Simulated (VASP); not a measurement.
VASP ran on this input.

**POSCAR**
```
FeS2
1.0
  5.4012237217   0.0000000000   0.0000000000
  0.0000000000   5.4012237217   0.0000000000
  0.0000000000   0.0000000000   5.4012237217
Fe S
4 8
Cartesian
  0.0000000000   2.7006118609   2.7006118609
  2.7006118609   0.0000000000   2.7006118609
  0.0000000000   0.0000000000   0.0000000000
  2.7006118609   2.7006118609   0.0000000000
  3.3192562556   4.7825793270   0.6186443947
  0.6186443947   3.3192562556   4.7825793270
  3.3192562556   3.3192562556   3.3192562556
  2.0819674661   2.0819674661   2.0819674661
  4.7825793270   0.6186443947   3.3192562556
  4.7825793270   2.0819674661   0.6186443947
  0.6186443947   4.7825793270   2.0819674661
  2.0819674661   0.6186443947   4.7825793270
```

**INCAR**
```
ALGO = Normal
EDIFF = 1E-6
EDIFFG = -0.02
ENCUT = 400
IBRION = 2
ISIF = 3
ISMEAR = 0
LASPH = .True.
LCHARG = .False.
LMAXMIX = 4
LMIXTAU = .True.
LREAL = .False.
LWAVE = .False.
METAGGA = R2SCAN
NELM = 100
NSW = 60
PREC = Accurate
SIGMA = 0.05
SYSTEM = FeS2
```

KPOINTS:
```
Automatic
0
gamma
 4 4 4
```

POTCAR, in this order: Fe S (PBE.64 set). Program: vasp_std.

### Question
Write an equivalent input for the unnamed code.

### Answer
One equivalent input (not run):
Unnamed-code input:
```yaml
crystal:
  lattice:
    - [5.4012237, 0.0000000, 0.0000000]
    - [0.0000000, 5.4012237, 0.0000000]
    - [0.0000000, 0.0000000, 5.4012237]
  atoms:
    - { symbol: Fe, position: [0.0000000, 0.5000000, 0.5000000] }
    - { symbol: Fe, position: [0.5000000, 0.0000000, 0.5000000] }
    - { symbol: Fe, position: [0.0000000, 0.0000000, 0.0000000] }
    - { symbol: Fe, position: [0.5000000, 0.5000000, 0.0000000] }
    - { symbol: S, position: [0.6145378, 0.8854622, 0.1145378] }
    - { symbol: S, position: [0.1145378, 0.6145378, 0.8854622] }
    - { symbol: S, position: [0.6145378, 0.6145378, 0.6145378] }
    - { symbol: S, position: [0.3854622, 0.3854622, 0.3854622] }
    - { symbol: S, position: [0.8854622, 0.1145378, 0.6145378] }
    - { symbol: S, position: [0.8854622, 0.3854622, 0.1145378] }
    - { symbol: S, position: [0.1145378, 0.8854622, 0.3854622] }
    - { symbol: S, position: [0.3854622, 0.1145378, 0.8854622] }
kpoints:
  mp_grid: { grid: [4, 4, 4] }
hamiltonian:
  xc: r2scan
  pseudopotentials: { kind: paw }
scf:
  occupations: { method: gaussian, width: 0.05 }
  max_iter: 100
relax:
  max_steps: 60
  f_tol: 0.02
  cell: {}
output: { forces: true, stress: true, eigenvalues: true }
```
The two are equivalent in intent, not identical: each code has its own PAW files, so the cut-off isn't converted (ENCUT is set for VASP's; basis.ecutwfc is left out, and the unnamed code then takes the one that its files recommend); the unnamed code stops its SCF on the density residual and VASP on the energy change (EDIFF).

The compound is FeS2 in the pyrite structure. It was relaxed first. The start is the result of an earlier pass.
